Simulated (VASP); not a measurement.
Level of theory: HSE06 screened hybrid, VASP's PBE PAW potentials (set 64) (plane waves; VASP).

The input files of a VASP run:

File POSCAR:
```
Ga32P31
11.0671090
  1.0000000188   0.0000000000   0.0000000000
  0.0000000000   1.0000000188   0.0000000000
  0.0000000000   0.0000000000   1.0000000188
Ga P
32 31
Cartesian
  0.4994197685   0.9986197686   0.0026824534
  0.7534702815   0.2471404257   0.9961875685
  0.7502408565   0.0017412047   0.2517865275
  0.0010813574   0.9990925845   0.0007054744
  0.2487229187   0.2501473632   0.0017483870
  0.4981614930   0.5031679413   0.9959737570
  0.7505008647   0.7511672788   0.0021693837
  0.2527568665   0.0031210268   0.2514711483
  0.5156266477   0.2659108410   0.2457941938
  0.7310511074   0.4807054068   0.2480438189
  0.4999011827   0.0029860028   0.4970471548
  0.7393534263   0.2612567411   0.5053337895
  0.7505650526   0.9986171925   0.7482089303
  0.0002748567   0.5004645644   0.0031118298
  0.2492642085   0.7500343949   0.0011285377
  0.9983345528   0.2496570722   0.2519249773
  0.2523856057   0.5003260045   0.2520199994
  0.4998500434   0.7474567888   0.2514875604
  0.9975560349   0.0022486163   0.4997661665
  0.2531308961   0.2498752106   0.4984511897
  0.5147870922   0.4855926682   0.5017822031
  0.7501002213   0.7468100190   0.4976114668
  0.2495928569   0.9996994625   0.7498447598
  0.4977159051   0.2484100329   0.7542156701
  0.7516131765   0.5026755380   0.7538475328
  0.9962471290   0.7463526931   0.2515863281
  0.9974034460   0.5001359434   0.4966266552
  0.2525175257   0.7477284364   0.4989547368
  0.0020233546   0.2499249295   0.7481966041
  0.2492243912   0.5010199260   0.7477380841
  0.4996156305   0.7517853204   0.7473802389
  0.0001320424   0.7495819255   0.7488853964
  0.6283605046   0.1252278072   0.1232481660
  0.8745127276   0.3716033427   0.1240910318
  0.8676423769   0.1323204836   0.3792197640
  0.1240644306   0.1250341875   0.1272823930
  0.3754764953   0.3786012012   0.1227832711
  0.6227135075   0.6243271120   0.1236339316
  0.8752351698   0.8761319913   0.1273977459
  0.3841604973   0.1346748428   0.3699810737
  0.8646522730   0.6148988539   0.3694835704
  0.6221593857   0.1254553223   0.6272383615
  0.8752061535   0.3783324671   0.6272926529
  0.8779429028   0.1227066871   0.8714271852
  0.1258723768   0.6246656851   0.1279673922
  0.3747714269   0.8737680587   0.1277495117
  0.1255984778   0.3746308943   0.3751198864
  0.3831557943   0.6170653605   0.3794262336
  0.6250053527   0.8747762408   0.3748080405
  0.1268221545   0.1252161488   0.6228155268
  0.3759729430   0.3726926716   0.6266521698
  0.6272266761   0.6244938689   0.6264864943
  0.8745032518   0.8731513196   0.6226796066
  0.3732256607   0.1231712898   0.8785599828
  0.6255825154   0.3749193835   0.8756151075
  0.8767569511   0.6268263981   0.8783155514
  0.1245870934   0.8748753395   0.3750198251
  0.1235286678   0.6246785780   0.6218851180
  0.3750308470   0.8771346972   0.6221851643
  0.1249226901   0.3760850199   0.8751011884
  0.3731621923   0.6277465990   0.8716092768
  0.6249323788   0.8751930664   0.8751965158
  0.1248249233   0.8741873527   0.8748812944
```

**INCAR**
```
# general
SYSTEM    =  Ga32P31
PREC      =  Normal
ENCUT     =  400
LREAL     =  Auto
LASPH     =  T
ISYM      =  0
NELECT    =  250.0

# electronic loop
EDIFF     =  1E-5
NELM      =  50
NELMIN    =  4
ALGO      =  Normal
LMAXMIX   =  4

# smearing
ISMEAR    =  0
SIGMA     =  0.05

# functional
GGA       =  PE
LHFCALC   =  T
AEXX      =  0.25
HFSCREEN  =  0.2
PRECFOCK  =  Fast

# spin
ISPIN     =  2
MAGMOM    =  63*0.0317
NUPDOWN   =  2

# ions
ISIF      =  0

# output
LWAVE     =  F
LCHARG    =  F
LORBIT    =  10
```

KPOINTS:
```
Automatic mesh
0
Gamma
1 1 1
0 0 0
```

POTCAR, in this order: Ga P (PBE.64 set). Program: vasp_gam. Read from the step before: WAVECAR.

Output of the run:

OSZICAR:
```
       N       E                     dE             d eps       ncg     rms          rms(c)
DAV:   1    -0.334572956720E+03   -0.33457E+03   -0.16787E+01   632   0.108E+01    0.105E+01
DAV:   2    -0.334727241550E+03   -0.15428E+00   -0.55054E-01   684   0.126E+00    0.698E+00
DAV:   3    -0.334701517904E+03    0.25724E-01   -0.40722E-02   708   0.363E-01    0.404E+00
DAV:   4    -0.334687350694E+03    0.14167E-01   -0.11690E-02   720   0.194E-01    0.226E+00
DAV:   5    -0.334682416728E+03    0.49340E-02   -0.28680E-03   712   0.941E-02    0.126E+00
DAV:   6    -0.334680633901E+03    0.17828E-02   -0.72055E-04   684   0.513E-02    0.693E-01
DAV:   7    -0.334680011888E+03    0.62201E-03   -0.26595E-04   708   0.321E-02    0.374E-01
DAV:   8    -0.334679805543E+03    0.20635E-03   -0.90639E-05   700   0.189E-02    0.199E-01
DAV:   9    -0.334679739159E+03    0.66383E-04   -0.28920E-05   522   0.112E-02    0.108E-01
DAV:  10    -0.334679719614E+03    0.19545E-04   -0.13965E-05   394   0.788E-03    0.553E-02
DAV:  11    -0.334679715129E+03    0.44845E-05   -0.58149E-06   380   0.466E-03
   1 F= -.33467972E+03 E0= -.33467968E+03  d E =-.665995E-04  mag=     2.0000
```

**OUTCAR**
```
------------------------ aborting loop because EDIFF is reached ----------------------------------------
  volume of cell :     1355.51
      direct lattice vectors                 reciprocal lattice vectors
    11.067109208  0.000000000  0.000000000     0.090357832  0.000000000  0.000000000
     0.000000000 11.067109208  0.000000000     0.000000000  0.090357832  0.000000000
     0.000000000  0.000000000 11.067109208     0.000000000  0.000000000  0.090357832
  FREE ENERGIE OF THE ION-ELECTRON SYSTEM (eV)
  ---------------------------------------------------
  free  energy   TOTEN  =      -334.6797151294 eV

  energy  without entropy=     -334.6796485299  energy(sigma->0) =     -334.67968183

  exchange ACFDT corr.  =         0.00000000  see jH, gK, PRB 81, 115126

 total charge

# of ion       s       p       d       tot
------------------------------------------
    1        1.081   1.259   0.164   2.504
    2        1.078   1.280   0.167   2.525
    3        1.076   1.272   0.167   2.514
    4        1.076   1.266   0.165   2.508
    5        1.081   1.257   0.164   2.502
    6        1.078   1.280   0.168   2.526
    7        1.081   1.259   0.164   2.504
    8        1.082   1.226   0.157   2.465
    9        1.115   1.027   0.117   2.259
   10        1.121   1.012   0.114   2.247
   11        1.076   1.267   0.165   2.508
   12        1.117   1.044   0.119   2.280
   13        1.081   1.259   0.164   2.505
   14        1.081   1.259   0.164   2.504
   15        1.076   1.264   0.165   2.505
   16        1.076   1.272   0.167   2.515
   17        1.076   1.272   0.167   2.514
   18        1.076   1.271   0.166   2.513
   19        1.083   1.232   0.158   2.472
   20        1.076   1.271   0.166   2.513
   21        1.124   1.028   0.116   2.267
   22        1.076   1.268   0.166   2.510
   23        1.076   1.264   0.165   2.505
   24        1.078   1.278   0.167   2.523
   25        1.078   1.280   0.168   2.525
   26        1.082   1.226   0.157   2.465
   27        1.076   1.267   0.166   2.509
   28        1.083   1.231   0.158   2.472
   29        1.081   1.260   0.165   2.506
   30        1.081   1.257   0.164   2.502
   31        1.081   1.258   0.164   2.503
   32        1.076   1.266   0.165   2.507
   33        1.013   1.515   0.000   2.528
   34        1.014   1.515   0.000   2.528
   35        1.016   1.495   0.000   2.511
   36        1.010   1.522   0.000   2.532
   37        1.013   1.515   0.000   2.528
   38        1.014   1.514   0.000   2.528
   39        1.010   1.523   0.000   2.532
   40        1.017   1.491   0.000   2.508
   41        1.018   1.488   0.000   2.505
   42        1.013   1.515   0.000   2.528
   43        1.013   1.515   0.000   2.529
   44        1.009   1.525   0.000   2.534
   45        1.010   1.523   0.000   2.533
   46        1.010   1.522   0.000   2.532
   47        1.009   1.522   0.000   2.531
   48        1.017   1.492   0.000   2.509
   49        1.009   1.521   0.000   2.530
   50        1.010   1.522   0.000   2.532
   51        1.013   1.515   0.000   2.528
   52        1.013   1.516   0.000   2.529
   53        1.010   1.522   0.000   2.531
   54        1.009   1.525   0.000   2.534
   55        1.010   1.517   0.000   2.527
   56        1.009   1.526   0.000   2.535
   57        1.024   1.484   0.000   2.508
   58        1.010   1.522   0.000   2.531
   59        1.010   1.521   0.000   2.531
   60        1.019   1.508   0.000   2.527
   61        1.009   1.525   0.000   2.535
   62        1.019   1.509   0.000   2.528
   63        1.008   1.526   0.000   2.534
--------------------------------------------------
tot         66.065  86.382   5.069 157.516

 magnetization (x)

# of ion       s       p       d       tot
------------------------------------------
    1       -0.002   0.006   0.004   0.007
    2       -0.002   0.005   0.004   0.007
    3       -0.002   0.003   0.004   0.005
    4       -0.001   0.002   0.003   0.003
    5       -0.002   0.005   0.003   0.007
    6       -0.002   0.005   0.004   0.007
    7       -0.002   0.006   0.004   0.008
    8       -0.001   0.001   0.004   0.004
    9        0.035   0.046   0.004   0.085
   10        0.044   0.050   0.004   0.098
   11       -0.002   0.003   0.004   0.005
   12        0.035   0.055   0.003   0.093
   13       -0.002   0.005   0.004   0.007
   14       -0.002   0.006   0.004   0.008
   15       -0.001   0.002   0.003   0.003
   16       -0.002   0.003   0.004   0.005
   17       -0.002   0.003   0.004   0.005
   18       -0.002   0.003   0.004   0.005
   19        0.001   0.001   0.004   0.005
   20       -0.002   0.003   0.004   0.005
   21        0.052   0.067   0.003   0.122
   22       -0.002   0.003   0.004   0.005
...
```
(Selected blocks of OUTCAR.)

The cell is charged, with a uniform compensating background. The supercell is sampled at Γ alone, which is coarse: total energies, pressure and levels can be off, energies of defects by several tenths of an eV.

The cell is a supercell with a defect, built from GaP (zinc blende): vac_P, charge +1. The moment is held at 2 μB (NUPDOWN = 2), which gives an excited triplet and not the ground state: the highest filled spin-up level (3.57 eV) lies above the lowest empty spin-down level (2.46 eV). The cell's shape comes from a PBE relaxation.
